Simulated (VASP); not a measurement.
# SrPt36 in VASP: single point with LDA

Aim: the single point of SrPt36 with LDA.

Everything below comes from runs of VASP 6.6.1. Logs are shortened: lines on timing, memory, paths and dates and some standing lists are left out, and cuts for length are marked.

## (1) The cell of the first run

The cell holds a slab with vacuum, 37 atoms: a = 8.316 Å, b = 8.316 Å, c = 27.789 Å, α = 90.00°, β = 90.00°, γ = 60.00°.

## (2) Single point, LDA

Contents of INCAR:

```
SYSTEM = SrPt36
ALGO = Normal
DIPOL = 0.5 0.5 0.451
EDIFF = 1E-6
ENCUT = 520
GGA = CA
IDIPOL = 3
ISIF = 2
ISMEAR = -1
KPAR = 4
LASPH = .TRUE.
LCHARG = .TRUE.
LDIPOL = .TRUE.
LREAL = Auto
LVACPOTAV = .TRUE.
LVHAR = .TRUE.
LWAVE = .FALSE.
NBANDS = 209
NELM = 60
PREC = Accurate
SIGMA = 0.1
```

Contents of KPOINTS:

```
k-points
0
G
  4 4 1
  0 0 0
```

Contents of POSCAR:

```
SrPt36
1.0
    8.3155757468      0.0000000001      0.0000000000
    4.1577878733      7.2014998438      0.0000000000
    0.0000000000      0.0000000000     27.7887187910
Pt Sr
36 1
Direct
    0.0000000000      0.0000000000      0.3238724343
    0.1111111111      0.1111111111      0.4053160256
    0.2222432579      0.2222432579      0.4851452469
   -0.0023544189     -0.0023544189      0.5660070629
    0.0000000000      0.3333333333      0.3238724343
    0.1111111111      0.4444444444      0.4053160256
    0.2226896473      0.5553218430      0.4852932872
   -0.0023544189      0.3380421711      0.5660070629
    0.0000000000      0.6666666667      0.3238724343
    0.1111111111      0.7777777778      0.4053160256
    0.2222432579      0.8888468176      0.4851452469
   -0.0004299661      0.6668816497      0.5658159198
    0.3333333333      0.0000000000      0.3238724343
    0.4444444444      0.1111111111      0.4053160256
    0.5553218430      0.2226896473      0.4852932872
    0.3380421711     -0.0023544189      0.5660070629
    0.3333333333      0.3333333333      0.3238724343
    0.4444444444      0.4444444444      0.4053160256
    0.5553218430      0.5553218430      0.4852932872
    0.3334532856      0.3334532856      0.5665129034
    0.3333333333      0.6666666667      0.3238724343
    0.4444444444      0.7777777778      0.4053160256
    0.5563902711      0.8884715311      0.4845460741
    0.3334532856      0.6664267621      0.5665129034
    0.6666666667      0.0000000000      0.3238724343
    0.7777777778      0.1111111111      0.4053160256
    0.8888468176      0.2222432579      0.4851452469
    0.6668816497     -0.0004299661      0.5658159198
    0.6666666667      0.3333333333      0.3238724343
    0.7777777778      0.4444444444      0.4053160256
    0.8884715311      0.5563902711      0.4845460741
    0.6664267621      0.3334532856      0.5665129034
    0.6666666667      0.6666666667      0.3238724343
    0.7777777778      0.7777777778      0.4053160256
    0.8884715311      0.8884715311      0.4845460741
    0.6668816497      0.6668816497      0.5658159198
    0.1111111111      0.1111111111      0.6493013432
```

Potentials or basis: VASP PAW LDA potentials, release 64 (Pt, Sr_sv).

Launch:

```console
cat potpaw_LDA.64/Pt/POTCAR potpaw_LDA.64/Sr_sv/POTCAR > POTCAR
mpirun -np 4 vasp_std > vasp.out
```

OUTCAR:

```text
SYSTEM = SrPt36
   EDIFF = 1E-6
   ENCUT = 520
   GGA = CA
   ISIF = 2
   ISMEAR = -1
   LASPH = .TRUE.
   LREAL = Auto
   NELM = 60
   PREC = Accurate

 ion  position               nearest neighbor table
   1  0.000  0.000  0.324-   5 2.77   9 2.77  21 2.77  29 2.77  25 2.77  13 2.77  10 2.77   2 2.77
                            26 2.77
   2  0.111  0.111  0.405-  11 2.74  27 2.74   3 2.74   6 2.77  10 2.77  22 2.77  30 2.77  14 2.77
                            26 2.77   5 2.77   1 2.77  13 2.77
   3  0.222  0.222  0.485-   6 2.74  14 2.74   2 2.74  16 2.77   8 2.77  20 2.77   7 2.77  15 2.77
                            11 2.77  27 2.77  31 2.78  23 2.78
   4  0.998  0.998  0.566-  12 2.74  28 2.74  35 2.76  27 2.77  11 2.77  32 2.77  24 2.77   8 2.83
                            16 2.83  37 2.83
   5  0.000  0.333  0.324-   1 2.77  13 2.77  17 2.77  29 2.77  33 2.77   2 2.77   6 2.77  30 2.77
                             9 2.77
   6  0.111  0.444  0.405-  31 2.72   3 2.74   7 2.74   2 2.77  14 2.77  18 2.77  30 2.77  34 2.77
                             5 2.77  17 2.77  10 2.77   9 2.77
   7  0.223  0.555  0.485-  18 2.74  10 2.74   6 2.74  12 2.75  20 2.77  24 2.77  15 2.77  19 2.77
                             3 2.77  11 2.77  35 2.77  31 2.77
   8  0.998  0.338  0.566-  12 2.74  36 2.74  31 2.76  27 2.77   3 2.77  32 2.77  20 2.77   4 2.83
                            16 2.83  37 2.83
   9  0.000  0.667  0.324-   1 2.77  25 2.77  21 2.77  33 2.77  17 2.77  10 2.77  34 2.77   5 2.77
[... 40 lines left out ...]
                            18 2.77
  30  0.778  0.444  0.405-  31 2.72  27 2.74  19 2.74  26 2.77   2 2.77   6 2.77  29 2.77   5 2.77
                            34 2.77  22 2.77  18 2.77  33 2.77
  31  0.888  0.556  0.485-  34 2.72  30 2.72   6 2.72   8 2.76  35 2.76  23 2.76  12 2.77  36 2.77
                            19 2.77   7 2.77  27 2.78   3 2.78
  32  0.666  0.333  0.567-  19 2.77  15 2.77  24 2.77  20 2.77  27 2.77   4 2.77   8 2.77  28 2.77
                            36 2.77  37 3.94
  33  0.667  0.667  0.324-  25 2.77   9 2.77  13 2.77   5 2.77  34 2.77  29 2.77  21 2.77  30 2.77
                            22 2.77
  34  0.778  0.778  0.405-  35 2.72  31 2.72  23 2.72  26 2.77  10 2.77   6 2.77  14 2.77  25 2.77
                            33 2.77   9 2.77  30 2.77  22 2.77
  35  0.888  0.888  0.485-  34 2.72  26 2.72  10 2.72   4 2.76  31 2.76  23 2.76  12 2.77  28 2.77
                            15 2.77   7 2.77  27 2.78  11 2.78
  36  0.667  0.667  0.566-  16 2.74   8 2.74  19 2.75  23 2.77  31 2.77  28 2.77  12 2.77  32 2.77
                            24 2.77
  37  0.111  0.111  0.649-   8 2.83   4 2.83  16 2.83  24 3.94  20 3.94  32 3.94

  LATTYP: Found a hexagonal cell.
 ALAT       =     8.3155757467
 C/A-ratio  =     3.3417672615

  Lattice vectors:

 A1 = (  -4.1577878733,  -7.2014998438,   0.0000000000)
 A2 = (   8.3155757468,   0.0000000001,   0.0000000000)
 A3 = (   0.0000000000,   0.0000000000,  27.7887187910)

Analysis of symmetry for initial positions (statically):
=====================================================================
 Subroutine PRICEL returns:
 Original cell was already a primitive cell.

 Routine SETGRP: Setting up the symmetry group for a
 hexagonal supercell.

 Subroutine GETGRP returns: Found  6 space group operations
[... 193 lines left out ...]
   GGA     = CA    functional components
   LHFCALC =     F    Hartree Fock is set to
   AEXX    =    0.0000 exact exchange contribution
   IVDW    =     0    specifies the selected vdW correction
   LEPSILON=     F    determine dielectric tensor
   LRPA    =     F    only Hartree local field effects (RPA)
 non-spin polarized calculation
  energy-cutoff  :      520.00
  volume of cell :     1664.12
 maximum number of plane-waves:     44855
 NGX is ok and might be reduce to    64
   NGX = 31   NGY = 31   NGZ =103

 dipolmoment           0.000000      0.000000      1.031178 electrons x Angstroem

 number of electron     370.0000016 magnetization

 dipolmoment           0.000000      0.000000     -1.112855 electrons x Angstroem

 Free energy of the ion-electron system (eV)
  ---------------------------------------------------
  ext. energy  EPLUGINS =         0.00000000
  ---------------------------------------------------
  free energy    TOTEN  =      -261.32335649 eV

  energy without entropy =     -259.42422522  energy(sigma->0) =     -260.37379085

 E-fermi :   0.7060     XC(G=0):  -5.3714

 val. band max:        0.7051160709   @ k =   0.5000   0.0000   0.0000
 cond. band min:       0.7171858810   @ k =   0.5000   0.2500   0.0000
 fundamental gap:      0.0120698100
 Fermi energy:         0.7060320306

 k-point     1 :       0.0000    0.0000    0.0000
  band No.  band energies     occupation
      1     -35.0913      2.00000
      2     -17.3533      2.00000
      3     -17.2270      2.00000
      4     -17.2270      2.00000
      5      -9.1026      2.00000
      6      -7.6978      2.00000
[... 789 lines left out ...]
    196       1.4479      0.00120
    197       1.4777      0.00089
 [bands above 197 left out]

------------------------ aborting loop because EDIFF is reached ----------------------------------------

  FORCE on cell =-STRESS in cart. coord.  units (eV):
  Direction    XX          YY          ZZ          XY          YZ          ZX
  --------------------------------------------------------------------------------------
  -------------------------------------------------------------------------------------
  Total      -50.8485712    -50.8485712     -2.2971755      0.0000000      0.0000000      0.0000000
  in kB      -48.9559557    -48.9559556     -2.2116732      0.0000000      0.0000000      0.0000000
  external PRESSURE =     -33.3745282 kB  Pullay stress =       0.0000000 kB

 VOLUME and BASIS-vectors are now :
 -----------------------------------------------------------------------------
  energy-cutoff  :      520.00
  volume of cell :     1664.12
      direct lattice vectors                 reciprocal lattice vectors
     8.315575747  0.000000000  0.000000000     0.120256255 -0.069429981  0.000000000
     4.157787873  7.201499844  0.000000000    -0.000000000  0.138859963  0.000000000
     0.000000000  0.000000000 27.788718791     0.000000000  0.000000000  0.035985826

 POSITION                                       TOTAL-FORCE (eV/Angst)
 -----------------------------------------------------------------------------------
      0.00000      0.00000      9.00000         0.010096      0.005829      0.156755
      1.38593      0.80017     11.26321         0.000000      0.000000     -0.103100
      2.77212      1.60048     13.48156        -0.001204     -0.000695      0.009785
     12.44400      7.18454     15.72861        -0.014285     -0.008247     -0.007184
      1.38593      2.40050      9.00000         0.000000     -0.011658      0.156755
      2.77186      3.20067     11.26321         0.026456      0.012573     -0.175995
[... 29 lines left out ...]
      8.31826      4.80255     15.72330        -0.000850     -0.000491      0.028693
      1.38593      0.80017     18.04325         0.000000      0.000000      0.111205
 -----------------------------------------------------------------------------------
    total drift:                               -0.000003     -0.000002     -0.004300

  FREE ENERGIE OF THE ION-ELECTRON SYSTEM (eV)
  ---------------------------------------------------
  free  energy   TOTEN  =      -261.3233564858 eV

  energy  without entropy=     -259.4242252203  energy(sigma->0) =     -260.37379085

 vacuum level on the upper side and lower side of the slab         3.343         6.706
```

OSZICAR:

```text
N       E                     dE             d eps       ncg     rms          rms(c)
DAV:   1     0.265818217222E+04    0.26582E+04   -0.16239E+05  1696   0.150E+03
DAV:   2    -0.325976443019E+02   -0.26908E+04   -0.25438E+04  1966   0.306E+02
DAV:   3    -0.259417830362E+03   -0.22682E+03   -0.20959E+03  2072   0.781E+01
[... 39 lines left out ...]
DAV:  43    -0.261323351441E+03   -0.34832E-05   -0.43711E-07   975   0.139E-03    0.155E-03
DAV:  44    -0.261323352921E+03   -0.14798E-05   -0.25712E-07   983   0.873E-04    0.151E-03
DAV:  45    -0.261323354631E+03   -0.17099E-05   -0.20434E-07   959   0.103E-03    0.164E-03
DAV:  46    -0.261323355926E+03   -0.12954E-05   -0.12633E-07   959   0.647E-04    0.102E-03
DAV:  47    -0.261323356486E+03   -0.55973E-06   -0.78694E-08   951   0.616E-04
   1 F= -.26132336E+03 E0= -.26037379E+03  d E =-.189913E+01
```

stdout:

```text
POSCAR found type information on POSCAR PtSr
 POSCAR found :  2 types and      37 ions
 scaLAPACK will be used
 LDA part: xc-table for (Slater(with rela. corr.)+CA(PZ))
 , standard interpolation
 POSCAR, INCAR and KPOINTS ok, starting setup
 FFT: planning ... GRIDC
 FFT: planning ... GRID_SOFT
 FFT: planning ... GRID
 WAVECAR not read
 entering main loop
 -----------------------------------------------------------------------------
|                                                                             |
|           W    W    AA    RRRRR   N    N  II  N    N   GGGG   !!!           |
|           W    W   A  A   R    R  NN   N  II  NN   N  G    G  !!!           |
|           W    W  A    A  R    R  N N  N  II  N N  N  G       !!!           |
|           W WW W  AAAAAA  RRRRR   N  N N  II  N  N N  G  GGG   !            |
|           WW  WW  A    A  R   R   N   NN  II  N   NN  G    G                |
|           W    W  A    A  R    R  N    N  II  N    N   GGGG   !!!           |
|                                                                             |
|     Did not find any points to average over, which means that no vacuum     |
|     field-free region was found. Please increase the size of  your cell     |
|     in the dimension of the dipole correction to obtain accurate            |
|     workfunction values.                                                    |
|                                                                             |
 -----------------------------------------------------------------------------
```

It took 27 min on 4 MPI ranks of Intel Xeon Platinum 8488C (Sapphire Rapids), shared host; peak memory 1.7 GiB.

Results:

* Free energy: -261.3234 eV
* Largest force: 0.536 eV/Å
* Band gap on the k mesh: zero (bands 185 and 186 overlap by 0.47 eV)

Forces in eV/Å, atoms in the order of the input:
```
Pt   0.010  0.006  0.157
Pt   0.000  0.000 -0.103
Pt  -0.001 -0.001  0.010
Pt  -0.014 -0.008 -0.007
Pt   0.000 -0.012  0.157
Pt   0.026  0.013 -0.176
Pt  -0.001  0.000  0.010
Pt   0.000  0.016 -0.007
Pt   0.000  0.000  0.161
Pt   0.002 -0.029 -0.176
Pt   0.000  0.001  0.010
Pt   0.001  0.000  0.029
Pt  -0.010  0.006  0.157
Pt   0.024  0.017 -0.176
Pt   0.000 -0.001  0.010
Pt   0.014 -0.008 -0.007
Pt  -0.002 -0.001  0.171
Pt   0.000  0.000 -0.109
Pt   0.001  0.000  0.010
Pt  -0.001 -0.001  0.025
Pt   0.000  0.002  0.171
Pt  -0.002 -0.029 -0.176
Pt  -0.001  0.000  0.010
Pt   0.000  0.001  0.025
Pt   0.000  0.000  0.161
Pt  -0.024  0.017 -0.176
Pt   0.001 -0.001  0.010
Pt   0.000  0.001  0.029
Pt   0.002 -0.001  0.171
Pt  -0.026  0.013 -0.176
Pt   0.000 -0.001  0.010
Pt   0.001 -0.001  0.025
Pt   0.000  0.000  0.161
Pt   0.000  0.000 -0.536
Pt   0.001  0.000  0.010
Pt  -0.001  0.000  0.029
Sr   0.000  0.000  0.111
```

Levels at points of the mesh, in eV from the Fermi level:
| k point | band 181 | band 182 | band 183 | band 184 | band 185 | band 186 | band 187 | band 188 | band 189 | band 190 |
| --- | --- | --- | --- | --- | --- | --- | --- | --- | --- | --- |
| (0.00, 0.00, 0.00) | -0.42 | -0.41 | -0.41 | -0.41 | -0.41 | -0.40 | -0.36 | -0.36 | -0.30 | -0.30 |
| (0.50, 0.00, 0.00) | -0.04 | -0.02 | 0.00 | 0.00 | 0.02 | 0.04 | 0.05 | 0.25 | 0.28 | 0.29 |

Caveat: spin-orbit coupling is left out, which moves the levels of the heavy elements.
